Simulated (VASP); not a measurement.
VASP runs on TiAg (space group P1) share one base input (PBEsol GGA, plane waves, VASP's PBE PAW potentials (set 64)) and change the settings named in each case.

POSCAR:
```
TiAg
1
    2.9038100000     0.0000000000     0.0000000000
    0.0000000000     2.9038100000     0.0000000000
    0.0000000000     0.0000000000     8.1327000000
Ti Ag
2 2
Direct
 -0.0112040000   0.4726100000   0.8854590000
  0.5369810000  -0.0280850000   0.1192820000
  0.0263290000   0.5287660000   0.3759620000
  0.4478940000   0.0267090000   0.6192980000
```

**KPOINTS**
```
kpoints
0
gamma
7 7 3
```

### INCAR
```
ALGO = Normal
EDIFF = 1E-6
ENCUT = 300
GGA = PS
ISIF = 2
ISMEAR = 0
LASPH = T
LCHARG = F
LMAXMIX = 4
LREAL = F
LWAVE = F
NELM = 100
PREC = Accurate
SIGMA = 0.1
SYSTEM = TiAg
```

POTCAR, in this order: Ti_sv Ag (PBE.64 set). Program: vasp_std.

```tsv
change	E(σ→0) (eV/atom)	pressure (GPa)	largest force (eV/Å)	−TS (eV)
base run	-5.8676	-3.17	0.719	-0.0087
GGA removed, POTCAR Ti_sv Ag (LDA.64 set)	-6.1958	-7.24	0.652	-0.0097
GGA_COMPAT = .FALSE., LNONCOLLINEAR = .TRUE., LSORBIT = .TRUE., MAGMOM = 0.0 0.0 0.0 0.0 0.0 0.0 0.0 0.0 0.0 0.0 0.0 0.0, program vasp_ncl	-5.8847	-3.26	0.717	-0.0087
KPOINTS 5×5×2 Γ-centred mesh	-5.8769	-3.36	0.719	-0.0086
```
 Energies of different potentials or functionals have different zeros.  At 300 eV the pressure can carry a Pulay error.

Left out are runs that ran out of time, are held back, or changed the cell or the kind of run, fixed moments of cells without a moment, rows past the twelfth, gaps on odd meshes, pressures of charged cells and columns that move by less than the noise.

The structure comes from a computed database's TiAg entry; how it stands against other phases isn't given here. The cell was not relaxed at this level, its atoms were moved at random.
